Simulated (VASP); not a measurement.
Calculation: PBE GGA, VASP's PBE PAW potentials (set 64) (plane waves; VASP 6.6.1).

VASP ran on this input.

**INCAR**
```
# general
SYSTEM  = ZrN
PREC    = Normal
ENCUT   = 450   # plane-wave cut-off (eV)
LREAL   = F   # projection in real space or not
LASPH   = T

# electronic loop
EDIFF   = 1E-5   # SCF stop (eV)
NELM    = 100   # most electronic steps
NELMIN  = 4
ALGO    = Fast
LMAXMIX = 4

# smearing
ISMEAR  = 1   # Methfessel-Paxton
SIGMA   = 0.1

# functional
GGA     = PE   # PBE

# ions
IBRION  = 2   # conjugate gradients
NSW     = 20
ISIF    = 2
EDIFFG  = -0.03

# output
LWAVE   = F
LCHARG  = F
```

POSCAR:
```
ZrN
1
    0.0000000000     2.2978360937     2.2978360937
    2.2978360937     0.0000000000     2.2978360937
    2.2978360937     2.2978360937     0.0000000000
Zr N
1 1
Direct
  0.0000000000   0.0000000000   0.0000000000
  0.5000000000   0.5000000000   0.5000000000
```

KPOINTS:
```
Automatic mesh
0
Gamma
15 15 15
0 0 0
```

POTCAR, in this order: Zr_sv N (PBE.64 set). Program: vasp_std.

### Question
Estimate the energy per atom (σ→0), band gap (on the k-mesh).

### Answer

| Property | Value |
|---|---|
| energy per atom (σ→0) | -982.8 kJ/mol of atoms |
| band gap (on the k-mesh) | none (metal, semimetal or under 0.01 eV) |

OSZICAR:
```
...
RMM:  11    -0.203719520257E+02   -0.22271E-02   -0.22523E-02  4075   0.775E-01    0.131E-01
RMM:  12    -0.203723933975E+02   -0.44137E-03   -0.57870E-03  4158   0.405E-01    0.799E-02
RMM:  13    -0.203726505578E+02   -0.25716E-03   -0.29648E-03  3966   0.238E-01    0.853E-02
RMM:  14    -0.203726360765E+02    0.14481E-04   -0.93469E-04  3872   0.231E-01    0.295E-02
RMM:  15    -0.203726786673E+02   -0.42591E-04   -0.48604E-04  3573   0.122E-01    0.243E-02
RMM:  16    -0.203726924132E+02   -0.13746E-04   -0.15489E-04  3123   0.710E-02    0.128E-02
RMM:  17    -0.203727000202E+02   -0.76070E-05   -0.78857E-05  2647   0.435E-02
   1 F= -.20372700E+02 E0= -.20372730E+02  d E =-.203727E+02
```

The compound is ZrN in the rock salt structure. It was relaxed first. The electron count is odd and the run is not spin-polarised, which forces a metal.
